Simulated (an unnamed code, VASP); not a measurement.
# Cross-check of Ta (Ta wire along [111], 4 atoms a period) between VASP and the unnamed code

Wanted: the spread between two codes on one cell, functional and k mesh. Of the first pair: The structure shown is the start of the unnamed-code relaxation below; VASP solves that cell, so the two are compared at the walk's first step.

Method: plane waves, with VASP 6.6.1 beside it; PBE, in the unnamed code.

## (1) The structure

The cell holds 4 atoms: 4 Ta. Its edges and angles: a = 9.148 Å, b = 10.866 Å, c = 2.875 Å, α = 90.0°, β = 90.0°, γ = 90.0°. Vacuum lies along a and b. The structure's axis is c.

## (2) the unnamed code: relaxation, PBE

The unnamed code runs on its default PAW (the set named soft_2) files.

The two programs are compared at the cell with which this relaxation starts, whose forces are those of its first step.

input.yaml

```yaml
crystal:
  lattice:
    - [9.148, 0.0, 0.0]
    - [0.0, 10.866, 0.0]
    - [0.0, 0.0, 2.8752043406]
  atoms:
    - { symbol: Ta, position: [0.371665938, 0.437638903, 0.0] }
    - { symbol: Ta, position: [0.371665938, 0.687111446, 0.333333333] }
    - { symbol: Ta, position: [0.628289737, 0.312902632, 0.333333333] }
    - { symbol: Ta, position: [0.628289737, 0.562375175, 0.666666667] }
kpoints:
  mp_grid: { grid: [1, 1, 28] }
scf:
  occupations: { method: fermi_dirac, width: 0.05 }
hamiltonian:
  xc: pbe
relax:
  cell: { fix: [a, b, alpha, beta, gamma] }
  max_steps: 60
```

The run is started by

```sh
$ dft run input.yaml --threads 4 --pin off --max-ram 16384MiB --backend cpu --events-out ev --progress --plain --runs-dir out
```

Numbers of over 12 decimals in the logs are rounded to 6 here.

What it wrote:

```text
Engine: dft, aarch64-unknown-linux-gnu
Pseudopotentials: kind: paw
Pseudopotential: Ta, paw, valence charge 13, recommended cutoff 420 eV (normal), Ta.paw
Functional definition: PBE
  parameter kappa = 0.804
  parameter beta = 0.066725
  exchange = pbe_x(kappa = kappa, mu = beta*pi^2/3)
  correlation = pbe_c(beta = beta)
Crystal: 4 atoms, lattice volume = 285.802 Å³
Basis set: ecut = 420 eV, 5579 PW (Γ), exchange–correlation on 128×150×40 points (8 copies of the dense FFT grid, shifted against one another)
Bands: 32, of which v1, the nominal top of the filled ones, is band 26 counted from 1 (25 counted from 0)
Symmetry: 2 space group operations
Space group: P-1 (ITA 2), of the structure as read, at distance tolerance 6.6e-5 Å
k-points: 15 of 28
Non-local potential: Ta, projectors of the file, l = 0: 3, l = 1: 2, l = 2: 2, l = 3: 1
PAW form: soft (Blöchl's): semilocal exchange-correlation on the pseudo side does not see the compensation charge
PAW one-centre angular grid: Ta, 590 points (default); XC on 64 Gauss nodes
Initial density: superposition of atomic densities (neutral atoms: chi_scale 0, normalization atom), corrected by the library's trained network
Initial wavefunctions: pseudopotential atomic-orbital guess
Functional: x = pbe(κ = 0.804, μ = 0.219515), c = pbe(β = 0.066725)
SCF iter   1: F=—  HF=-39719.005672 eV  |F-HF|=—  |Δ(HF+E_count)|=         —  Δρ=7.15e-3  dr2=2.94e-1  ethr=1.77e-3  ⟨swp⟩=7.3  Hψ=2175  notcnv=0
preconditioner: auto → LDOS  [metal: Δε(μ)=0.029 eV  Ē_g=2.564 eV  σ=0.050 eV  W_gap=0.14  n_scr=30 (ndim 8)  ℏωp=9.8 eV  f_vac=0.497  D(μ)=8.32/eV (n_scr^D=50)  β→1.0]
SCF iter   2: F=—  HF=-39718.957296 eV  |F-HF|=—  |Δ(HF+E_count)|=   4.84e-2  Δρ=3.38e-3  dr2=4.16e-2  ethr=5.65e-4  ⟨swp⟩=3.6  Hψ=911  notcnv=0
SCF iter   3: F=—  HF=-39718.953699 eV  |F-HF|=—  |Δ(HF+E_count)|=   3.60e-3  Δρ=1.04e-3  dr2=1.13e-2  ethr=7.99e-5  ⟨swp⟩=3.0  Hψ=826  notcnv=0
SCF iter   4: F=—  HF=-39718.952853 eV  |F-HF|=—  |Δ(HF+E_count)|=   8.46e-4  Δρ=5.18e-4  dr2=1.38e-3  ethr=2.18e-5  ⟨swp⟩=2.0  Hψ=651  notcnv=0
SCF iter   5: F=—  HF=-39718.952592 eV  |F-HF|=—  |Δ(HF+E_count)|=   2.61e-4  Δρ=1.35e-4  dr2=2.01e-4  ethr=2.66e-6  ⟨swp⟩=2.0  Hψ=634  notcnv=0
SCF iter   6: F=—  HF=-39718.952620 eV  |F-HF|=—  |Δ(HF+E_count)|=   2.74e-5  Δρ=5.17e-5  dr2=2.19e-5  ethr=3.86e-7  ⟨swp⟩=2.0  Hψ=634  notcnv=0
SCF iter   7: F=—  HF=-39718.952547 eV  |F-HF|=—  |Δ(HF+E_count)|=   7.28e-5  Δρ=1.65e-5  dr2=2.13e-6  ethr=4.21e-8  ⟨swp⟩=2.1  Hψ=649  notcnv=0
SCF iter   8: F=—  HF=-39718.952547 eV  |F-HF|=—  |Δ(HF+E_count)|=   6.64e-7  Δρ=5.55e-6  dr2=2.34e-7  ethr=4.10e-9  ⟨swp⟩=2.0  Hψ=635  notcnv=0
SCF iter   9: F=-39718.952548 eV  HF=-39718.952548 eV  |F-HF|=8.80e-10  |Δ(HF+E_count)|=   4.05e-8  Δρ=1.36e-6  dr2=1.05e-8  ethr=1.92e-10  ⟨swp⟩=5.1  Hψ=1829  notcnv=0
SCF 1 converged in 9 iterations: F = -39718.952548 eV  dr2 = 1.05e-8
  greatest PAW one-centre occupation: 0.999 electrons in one spin orbital (limit 2), on the Ta atom at site 2 (counted from 0), in its partial waves of l = 0
relax step   1: F+E_penalty+E_count = -39718.95254750 eV  Δ(F+E_penalty+E_count) = +0.000e0 eV  max|allowed force component| = 2.133e0 eV/Å  Δτ_max = 0.0000 Å  P = -6.053 GPa  Ω = 285.802 Å³  fix = [a, b, alpha, beta, gamma]  reactions: a -4.196, b -5.758 GPa; alpha -0.170, beta -0.350, gamma -1.350 GPa/rad  (9 SCF iters, dr2 threshold 1.00e-7 eV, accepted)
[...]
relax step  21: F+E_penalty+E_count = -39721.19924348 eV  Δ(F+E_penalty+E_count) = -1.091e-2 eV  max|allowed force component| = 2.670e-1 eV/Å  Δτ_max = 0.0240 Å  P = -0.095 GPa  Ω = 312.212 Å³  energy of the carried Pulay correction = -1.838e-3 eV  fix = [a, b, alpha, beta, gamma]  reactions: a -0.655, b +0.097 GPa; alpha +0.011, beta -0.023, gamma +0.011 GPa/rad  (12 SCF iters, accepted)
[...]
relax step  22: F+E_penalty+E_count = -39721.20334306 eV  Δ(F+E_penalty+E_count) = -4.100e-3 eV  max|allowed force component| = 1.392e-1 eV/Å  Δτ_max = 0.0268 Å  P = -0.002 GPa  Ω = 315.784 Å³  energy of the carried Pulay correction = -2.075e-3 eV  fix = [a, b, alpha, beta, gamma]  reactions: a -0.014, b +0.180 GPa; alpha -0.004, beta -0.005, gamma +0.003 GPa/rad  (7 SCF iters, dr2 threshold 4.00e-7 eV, accepted)
[...]
relax step  23: F+E_penalty+E_count = -39721.20625158 eV  Δ(F+E_penalty+E_count) = -2.909e-3 eV  max|allowed force component| = 4.038e-3 eV/Å  Δτ_max = 0.0079 Å  P = -0.085 GPa  Ω = 314.268 Å³  energy of the carried Pulay correction = -1.975e-3 eV  fix = [a, b, alpha, beta, gamma]  reactions: a -0.230, b -0.017 GPa; alpha -0.001, beta -0.001, gamma +0.002 GPa/rad  (6 SCF iters, dr2 threshold 4.00e-7 eV, accepted)
[...]
relax step  24: F+E_penalty+E_count = -39721.21085339 eV  Δ(F+E_penalty+E_count) = -4.602e-3 eV  max|allowed force component| = 4.962e-3 eV/Å  Δτ_max = 0.0000 Å  P = -0.073 GPa  Ω = 314.268 Å³  fix = [a, b, alpha, beta, gamma]  reactions: a -0.223, b -0.010 GPa; alpha -0.001, beta -0.001, gamma +0.002 GPa/rad  stress off target by 1.42e-2 GPa on what of the cell is left free  SCF on the basis re-selected at this cell (its energy is not comparable with the rows above)  (9 SCF iters)
basis re-selected at this cell: Δ(F+E_penalty+E_count) = -4.602e-3 eV, ΔP = +0.012 GPa vs the last step (what re-selecting the basis moved, of the pressure what is left beyond the Pulay correction that the steps carried, after the strain that the cell walked since its last selection, with what the two solves' SCF thresholds leave and, on support functions, any second-order correction that the steps lacked; it is no measure of the basis error at this ecutwfc). The dense FFT grid was sized anew with the basis: this SCF ran on 64×75×24 points, the steps before it on 64×75×20, so part of this shift can come from that change (see relax.cell in the input reference). [rest of the remark cut]
SCF converged after 9 iterations
Free energy (F): -39721.210853 eV
Harris-Foulkes:  -39721.210853 eV  (|F-HF|=2.91e-11)
Internal energy: -39721.172369 eV  (E = F + TS)
E sigma→0 (E₀):  -39721.191611 eV
Entropy (-TS):   -0.038484 eV (-9.621 meV/atom)
Fermi energy:    1.878341 eV
--- Per-component energies (eV) ---
  E_band       = -1310.147948
  E_kinetic    = 1456.948177
  E_local      = -14343.367536  (includes V_loc(G=0)·N_el)
  E_nonlocal   = 66.354326
  E_hartree    = 6383.545205
  E_xc         = -866.134669
  E_vxc        = -805.801063  (∫ρ·V_xc dr)
  E_paw        = -33586.960790  (= ΣΔE_a)
  E_vpaw       = -451.372638  (= ΣTr[D̂ρ^β])
  E_aug_tail   = 0.000589  (compensation charges beyond the density's cutoff)
  E_ewald      = 1168.442329
  E_smearing   = -0.038484  (= −TS)
  E_closure    = -0.000000  (closes the sum)
  Σ components = -39721.210853   (vs F -39721.210853, Δ=0.00e0)
--- Forces (eV/Å), atoms counted from 1 ---
  atom   1  Ta     0.00115336     0.00020053    -0.00057575
  atom   2  Ta    -0.00123494    -0.00496179     0.00049109
  atom   3  Ta     0.00123494     0.00496179    -0.00049109
  atom   4  Ta    -0.00115336    -0.00020053     0.00057575
  max |Σ_I F_I| component: 2.17e-19 eV/Å
--- Stress (GPa, compression-positive) ---
       -0.223277      -0.002278       0.000879
       -0.002278      -0.009538       0.000740
        0.000879       0.000740       0.014172
  P = ⅓ Tr σ = -0.0729 GPa (-0.729 kbar)
--- Relaxed structure (23 steps of the walk, 20 accepted, 1 SCFs on fresh bases) ---
  F+E_penalty+E_count = -39721.21085339 eV   max|allowed force component| = 4.962e-3 eV/Å   (the final SCF, on the basis selected at the relaxed cell)
  cell:  # Å, volume = 314.2684 Å³
    - [9.148, 0, 0]
    - [0, 10.866, 0]
    - [0, 0, 3.161584]
  atoms:
    - { symbol: Ta, position: [0.335759, 0.501823, -0.166633] }
    - { symbol: Ta, position: [0.502171, 0.638029, 0.333302] }
    - { symbol: Ta, position: [0.497784, 0.361971, 0.333365] }
    - { symbol: Ta, position: [0.664197, 0.498177, 0.833299] }
```

Wall time 58 s (4 threads of Arm Neoverse V1, shared host); peak memory 0.67 GiB.

## (3) VASP: single point, PBE, start cell, pair 1

The same cell, functional, mesh and smearing now go to VASP, with its own data sets.

Lines of VASP's logs that name or quote its potential files are left out.

INCAR

```
SYSTEM = Ta
PREC = Accurate
ENCUT = 400
EDIFF = 1E-06
NELM = 120
ISMEAR = -1
SIGMA = 0.05
LREAL = .FALSE.
ALGO = Normal
GGA = PE
NBANDS = 28
LASPH = .TRUE.
LORBIT = 11
LWAVE = .FALSE.
LCHARG = .FALSE.
ISIF = 2
GGA_COMPAT = .FALSE.
KPAR = 2
```

POSCAR

```
Ta
1.0
    9.1480000000      0.0000000000      0.0000000000
    0.0000000000     10.8660000000      0.0000000000
    0.0000000000      0.0000000000      2.8752040000
Ta
4
Direct
    0.3716659379      0.4376318793      0.0000000000
    0.3716659379      0.6871043622      0.3333332174
    0.6282897901      0.3128956378      0.3333332174
    0.6282897901      0.5623681207      0.6666667826
```

KPOINTS

```
Automatic mesh
0
Gamma
1 1 28
0 0 0
```

The projector-augmented-wave data sets are Ta_pv (PBE family, release 64).

The run is started by

```sh
$ mpirun -np 2 vasp_std
```

What it wrote:

```text
[banner, memory and clock lines left out]
running    2 mpi-ranks, on    1 nodes
 distrk:  each k-point on    1 cores,    2 groups
 distr:  one band on    1 cores,    1 groups

 POSCAR found type information on POSCAR Ta
 POSCAR found :  1 types and       4 ions
 LDA part: xc-table for (Slater+PW92), standard interpolation
 POSCAR, INCAR and KPOINTS ok, starting setup
 FFT: planning ... GRIDC
 FFT: planning ... GRID_SOFT
 FFT: planning ... GRID
 WAVECAR not read
 entering main loop
       N       E                     dE             d eps       ncg     rms          rms(c)
DAV:   1     0.235864209113E+03    0.23586E+03   -0.21699E+04  1160   0.106E+03
DAV:   2    -0.254784914532E+02   -0.26134E+03   -0.25655E+03  1012   0.277E+02
DAV:   3    -0.409848961073E+02   -0.15506E+02   -0.14728E+02  1104   0.531E+01
DAV:   4    -0.418881043529E+02   -0.90321E+00   -0.86958E+00  1184   0.990E+00
DAV:   5    -0.419210658512E+02   -0.32961E-01   -0.32716E-01  1204   0.172E+00    0.181E+01
DAV:   6    -0.384560950795E+02    0.34650E+01   -0.21902E+01  1144   0.240E+01    0.859E+00
DAV:   7    -0.390950486800E+02   -0.63895E+00   -0.23114E+01  1196   0.173E+01    0.760E+00
DAV:   8    -0.372438427270E+02    0.18512E+01   -0.10139E+01  1228   0.903E+00    0.190E+00
DAV:   9    -0.372447605160E+02   -0.91779E-03   -0.58985E-01  1236   0.371E+00    0.762E-01
DAV:  10    -0.372393686923E+02    0.53918E-02   -0.68466E-02  1096   0.177E+00    0.378E-01
DAV:  11    -0.372391945033E+02    0.17419E-03   -0.14355E-02  1028   0.518E-01    0.185E-01
DAV:  12    -0.372405465050E+02   -0.13520E-02   -0.29966E-03  1192   0.368E-01    0.759E-02
DAV:  13    -0.372424173128E+02   -0.18708E-02   -0.14497E-03   976   0.222E-01    0.516E-02
DAV:  14    -0.372436219835E+02   -0.12047E-02   -0.66688E-04  1024   0.169E-01    0.309E-02
DAV:  15    -0.372441859256E+02   -0.56394E-03   -0.28656E-04   948   0.724E-02    0.137E-02
DAV:  16    -0.372442631622E+02   -0.77237E-04   -0.70623E-05  1224   0.520E-02    0.828E-03
DAV:  17    -0.372442754985E+02   -0.12336E-04   -0.10730E-05   836   0.186E-02    0.329E-03
DAV:  18    -0.372442770774E+02   -0.15788E-05   -0.43578E-06   872   0.127E-02    0.222E-03
DAV:  19    -0.372442773740E+02   -0.29661E-06   -0.76634E-07   624   0.728E-03
   1 F= -.37244277E+02 E0= -.37208770E+02  d E =-.710145E-01
```

Hardware: 2 MPI ranks of Intel Xeon 6975P-C (Granite Rapids), shared host.

(Continued in part 2 of 2.)

[Lines on the potential files, build, host, timing and source positions are cut from VASP's logs without a mark.]

[Logs are printed without paths, hosts, clocks, repeated set-up lines and the standing remarks that a program may print on its own settings, such as how far it seeks lower states.]

[Hosts, paths, dates, database ids (printed as entryN), source tags and the programs' standing remarks are cut or masked in the printed files.]

[VASP runs that did not converge can be left out without a line of their own.]
